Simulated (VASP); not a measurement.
Calculation: PBEsol GGA, VASP's PBE PAW potentials (set 64) (plane waves; VASP).

The input files of a VASP run:

**INCAR**
```
SYSTEM=PbSe
NELM=100   # most electronic steps
LASPH=.TRUE.   # aspherical one-centre terms
SIGMA=0.05   # width (eV)
GGA=PS
LWAVE=.TRUE.
ISMEAR=0
PREC=Accurate
LMAXMIX=4
ISIF=2   # forces and stress, cell fixed
LCHARG=.FALSE.
LORBIT=11
ALGO=Normal   # blocked Davidson
EDIFF=1E-7
ENCUT=400   # plane-wave cut-off (eV)
LREAL=.FALSE.   # projection in real space or not
```

File KPOINTS:
```
Automatic mesh
0
Gamma
8 8 8
0 0 0
```

POSCAR:
```
PbSe
1
    0.0000000000     2.9227073618     2.9227073618
    2.9227073618     0.0000000000     2.9227073618
    2.9227073618     2.9227073618     0.0000000000
Pb Se
1 1
Direct
  0.0000000000   0.0000000000   0.0000000000
  0.5000000000   0.5000000000   0.5000000000
```

### KPOINTS_OPT
```
k-points along high-symmetry lines
16
Line-mode
Reciprocal
  0.000000   0.000000   0.000000 ! GAMMA
  0.500000   0.000000   0.500000 ! X

  0.500000   0.000000   0.500000 ! X
  0.625000   0.250000   0.625000 ! U

  0.375000   0.375000   0.750000 ! K
  0.000000   0.000000   0.000000 ! GAMMA

  0.000000   0.000000   0.000000 ! GAMMA
  0.500000   0.500000   0.500000 ! L

  0.500000   0.500000   0.500000 ! L
  0.500000   0.250000   0.750000 ! W

  0.500000   0.250000   0.750000 ! W
  0.500000   0.000000   0.500000 ! X
```

POTCAR, in this order: Pb_d Se (PBE.64 set). Program: vasp_std.

Output

File OSZICAR:
```
       N       E                     dE             d eps       ncg     rms          rms(c)
DAV:   1     0.142831990274E+03    0.14283E+03   -0.86006E+03   820   0.124E+03
DAV:   2     0.153788448755E+01   -0.14129E+03   -0.13841E+03   872   0.327E+02
DAV:   3    -0.873510578223E+01   -0.10273E+02   -0.10002E+02  1070   0.947E+01
DAV:   4    -0.893485002235E+01   -0.19974E+00   -0.19966E+00   882   0.156E+01
DAV:   5    -0.894164753800E+01   -0.67975E-02   -0.67974E-02  1110   0.276E+00    0.324E+00
DAV:   6    -0.875277550716E+01    0.18887E+00   -0.44428E-01  1242   0.679E+00    0.199E+00
DAV:   7    -0.874329379406E+01    0.94817E-02   -0.92968E-02   992   0.205E+00    0.888E-01
DAV:   8    -0.874336438778E+01   -0.70594E-04   -0.82178E-03  1000   0.129E+00    0.672E-02
DAV:   9    -0.874325336887E+01    0.11102E-03   -0.99453E-04  1184   0.427E-01    0.500E-02
DAV:  10    -0.874326559584E+01   -0.12227E-04   -0.89344E-05   878   0.857E-02    0.166E-02
DAV:  11    -0.874326369926E+01    0.18966E-05   -0.30120E-05  1214   0.720E-02    0.110E-02
DAV:  12    -0.874326342335E+01    0.27591E-06   -0.21711E-06  1004   0.144E-02    0.262E-03
DAV:  13    -0.874326333754E+01    0.85807E-07   -0.16198E-07   538   0.611E-03
   1 F= -.87432633E+01 E0= -.87432633E+01  d E =-.173991E-08
       N       E                     dE             ncg
       N       E                     dE             ncg
       N       E                     dE             ncg
       N       E                     dE             ncg
```

### OUTCAR
```
------------------------ aborting loop because EDIFF is reached ----------------------------------------
  FORCE on cell =-STRESS in cart. coord.  units (eV):
  Direction    XX          YY          ZZ          XY          YZ          ZX
  --------------------------------------------------------------------------------------
  Total        2.8075030      2.8075030      2.8075030     -0.0000000     -0.0000000      0.0000000
  in kB       90.0834087     90.0834087     90.0834087     -0.0000000     -0.0000000      0.0000000
  external PRESSURE =      90.0834087 kB  Pullay stress =       0.0000000 kB
  volume of cell :       49.93
      direct lattice vectors                 reciprocal lattice vectors
     0.000000000  2.922707362  2.922707362    -0.171074260  0.171074260  0.171074260
     2.922707362  0.000000000  2.922707362     0.171074260 -0.171074260  0.171074260
     2.922707362  2.922707362  0.000000000     0.171074260  0.171074260 -0.171074260
  FREE ENERGIE OF THE ION-ELECTRON SYSTEM (eV)
  ---------------------------------------------------
  free  energy   TOTEN  =        -8.7432633375 eV

  energy  without entropy=       -8.7432633358  energy(sigma->0) =       -8.74326334

 total charge

# of ion       s       p       d       tot
------------------------------------------
    1        1.456   0.637   9.852  11.945
    2        1.478   2.352   0.031   3.861
--------------------------------------------------
tot          2.934   2.990   9.883  15.806
```
(Selected blocks of OUTCAR.)

The compound is PbSe in the rock salt structure. This cell is one point of a volume scan, at 0.88 of the reference volume.
